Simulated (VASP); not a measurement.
A convergence study with VASP on SrTe (rock salt): a few settings are varied, all else stays as given below, so the limit is that of these other settings. The cell's lengths are 1 % over those of the tabulated start and one atom is moved, so it is off equilibrium.

```
SrTe
1.0
    0.00000     3.36330     3.36330
    3.36330     0.00000     3.36330
    3.36330     3.36330     0.00000
Sr Te
1 1
Direct
  0.00000   0.00000   0.00000
  0.49099   0.50901   0.50901
```

All values below come from PBE GGA, VASP's PBE PAW potentials (set 64) (plane waves; VASP). The last row used: 900 eV cut-off, 6×6×6 Γ-centred mesh, Gaussian smearing of 0.050 eV, potentials Sr_sv Te_GW.

Gaps are read on the run's mesh, which can miss a band edge. Energies of different potentials or hybrids have different zeros.

```csv
setting,E (eV/atom),pressure (GPa),gap on the mesh (eV),plane waves
"ENCUT = 300, POTCAR Sr_sv Te",-4.1318,-0.04,1.773,934
"ENCUT = 400, POTCAR Sr_sv Te",-4.1310,-0.01,1.773,1411
"ENCUT = 520, POTCAR Sr_sv Te",-4.1319,0.01,1.774,2085
"ENCUT = 700, POTCAR Sr_sv Te",-4.1319,0.02,1.774,3250
"ENCUT = 900, POTCAR Sr_sv Te",-4.1319,0.02,1.774,4720
"ENCUT = 300, POTCAR Sr_sv Te_GW",-4.1328,-0.05,1.772,934
"ENCUT = 400, POTCAR Sr_sv Te_GW",-4.1319,-0.02,1.773,1411
"ENCUT = 520, POTCAR Sr_sv Te_GW",-4.1328,0.01,1.773,2085
"ENCUT = 700, POTCAR Sr_sv Te_GW",-4.1328,0.01,1.773,3250
"ENCUT = 900, POTCAR Sr_sv Te_GW",-4.1330,0.02,1.773,4720
```

Left out are rungs that failed or repeat a setting and relaxations that didn't move; long series are thinned to 24 rows.

The compound is SrTe in the rock salt structure. The cell was not relaxed at this level, it is distorted from the ideal structure.
